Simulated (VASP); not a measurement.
Method: PBE GGA, VASP's PBE PAW potentials (set 64) (plane waves; VASP).

VASP ran on this input.

### KPOINTS
```
Automatic mesh
0
Gamma
5 5 2
0 0 0
```

**POSCAR**
```
Te2Mo
14.9319470
  0.2434259913   0.0000000000   0.0000000000
 -0.1217129956   0.2108130306   0.0000000000
  0.0000000000   0.0000000000   1.0000000000
Te Mo
4 2
Direct
  0.3333330000   0.6666670000   0.6278200000
  0.6666670000   0.3333330000   0.3721800000
  0.6666670000   0.3333330000   0.1278200000
  0.3333330000   0.6666670000   0.8721800000
  0.3333330000   0.6666670000   0.2500000000
  0.6666670000   0.3333330000   0.7500000000
```

INCAR:
```
SYSTEM = Te2Mo
PREC = Accurate
ENCUT = 300
EDIFF = 1E-6
NELM = 100
ALGO = Normal
LREAL = .FALSE.
LASPH = .TRUE.
ISMEAR = 0
SIGMA = 0.01
GGA = PE
LMAXMIX = 4
LWAVE = .FALSE.
LCHARG = .FALSE.
ISIF = 2
```

POTCAR, in this order: Te Mo_sv (PBE.64 set). Program: vasp_std.

The resulting files:

**OUTCAR**
```
 ion  position               nearest neighbor table
   1  0.333  0.667  0.628-   6 2.78   6 2.78   6 2.78   4 3.65
   2  0.667  0.333  0.372-   5 2.78   5 2.78   5 2.78   3 3.65
   3  0.667  0.333  0.128-   5 2.78   5 2.78   5 2.78   2 3.65
   4  0.333  0.667  0.872-   6 2.78   6 2.78   6 2.78   1 3.65
   5  0.333  0.667  0.250-   2 2.78   3 2.78   2 2.78   3 2.78   2 2.78   3 2.78
   6  0.667  0.333  0.750-   1 2.78   4 2.78   1 2.78   4 2.78   1 2.78   4 2.78
  LATTYP: Found a hexagonal cell.
 ALAT       =     3.6348240000
 C/A-ratio  =     4.1080247627
 Subroutine PRICEL returns:
 Original cell was already a primitive cell.
 Subroutine GETGRP returns: Found 24 space group operations
The static configuration has the point symmetry D_3d.
 The point group associated with its full space group is D_6h.
The dynamic configuration has the point symmetry D_3d.
 Subroutine INISYM returns: Found 24 space group operations
 Subroutine IBZKPT returns following result:
 Found     10 irreducible k-points:

 Following reciprocal coordinates:
            Coordinates               Weight
  0.000000  0.000000  0.000000      1.000000
  0.200000  0.000000  0.000000      6.000000
  0.400000  0.000000  0.000000      6.000000
...
```

**OSZICAR**
```
       N       E                     dE             d eps       ncg     rms          rms(c)
DAV:   1     0.273032849465E+03    0.27303E+03   -0.21209E+04   796   0.959E+02
DAV:   2    -0.204509205327E+02   -0.29348E+03   -0.28668E+03   806   0.267E+02
DAV:   3    -0.368481486407E+02   -0.16397E+02   -0.16215E+02   756   0.537E+01
DAV:   4    -0.374090148197E+02   -0.56087E+00   -0.55836E+00   827   0.923E+00
DAV:   5    -0.374242434222E+02   -0.15229E-01   -0.15224E-01   814   0.158E+00    0.184E+01
DAV:   6    -0.367876880218E+02    0.63656E+00   -0.14311E+01   688   0.172E+01    0.952E+00
DAV:   7    -0.363827635076E+02    0.40492E+00   -0.12970E+01   728   0.139E+01    0.612E+00
DAV:   8    -0.359797132801E+02    0.40305E+00   -0.15346E+00   785   0.555E+00    0.275E+00
DAV:   9    -0.359664684991E+02    0.13245E-01   -0.38854E-01   800   0.261E+00    0.100E+00
DAV:  10    -0.359599211247E+02    0.65474E-02   -0.48716E-02   829   0.105E+00    0.313E-01
DAV:  11    -0.359603793796E+02   -0.45825E-03   -0.18747E-03   754   0.232E-01    0.159E-01
DAV:  12    -0.359603432559E+02    0.36124E-04   -0.99095E-05   758   0.578E-02    0.114E-01
DAV:  13    -0.359603499876E+02   -0.67317E-05   -0.11701E-04   778   0.528E-02    0.272E-02
DAV:  14    -0.359603518274E+02   -0.18398E-05   -0.94004E-06   771   0.123E-02    0.203E-02
DAV:  15    -0.359603526544E+02   -0.82708E-06   -0.20290E-06   633   0.642E-03
   1 F= -.35960353E+02 E0= -.35960353E+02  d E =-.162096E-80
```

File OUTCAR:
```
------------------------ aborting loop because EDIFF is reached ----------------------------------------
  FORCE on cell =-STRESS in cart. coord.  units (eV):
  Direction    XX          YY          ZZ          XY          YZ          ZX
  --------------------------------------------------------------------------------------
  Total       -4.2578662     -4.2578637     -3.9515222     -0.0000000      0.0000000     -0.0000000
  in kB      -39.9290408    -39.9290174    -37.0562346     -0.0000000      0.0000000     -0.0000000
  external PRESSURE =     -38.9714309 kB  Pullay stress =       0.0000000 kB
  volume of cell :      170.85
      direct lattice vectors                 reciprocal lattice vectors
     3.634824000  0.000000000  0.000000000     0.275116484  0.158838623  0.000000000
    -1.817412000  3.147849000  0.000000000     0.000000000  0.317677246  0.000000000
     0.000000000  0.000000000 14.931947000     0.000000000  0.000000000  0.066970503
 POSITION                                       TOTAL-FORCE (eV/Angst)
 -----------------------------------------------------------------------------------
     -0.00000      2.09857      9.37457        -0.000000      0.000000      0.531907
      1.81741      1.04928      5.55737         0.000000     -0.000000     -0.531907
      1.81741      1.04928      1.90860         0.000000     -0.000000      0.531907
     -0.00000      2.09857     13.02335        -0.000000      0.000000     -0.531907
     -0.00000      2.09857      3.73299        -0.000000     -0.000000      0.000000
      1.81741      1.04928     11.19896         0.000000      0.000000      0.000000
 -----------------------------------------------------------------------------------
    total drift:                               -0.001469      0.000848     -0.000017
  FREE ENERGIE OF THE ION-ELECTRON SYSTEM (eV)
  ---------------------------------------------------
  free  energy   TOTEN  =       -35.9603526544 eV

  energy  without entropy=      -35.9603526544  energy(sigma->0) =      -35.96035265
```
(Selected blocks of OUTCAR.)

At this cut-off the stress carries a Pulay error, which pulls relaxed volumes low.

The structure is the layered 2H phase of MoTe2 (P6_3/mmc), based on a computed database's entry, but in a stretched cell that was not relaxed at this level. The large negative pressure and the forces on Te, which pull it towards the Mo planes, come mainly from this stretch, not from the Pulay error.
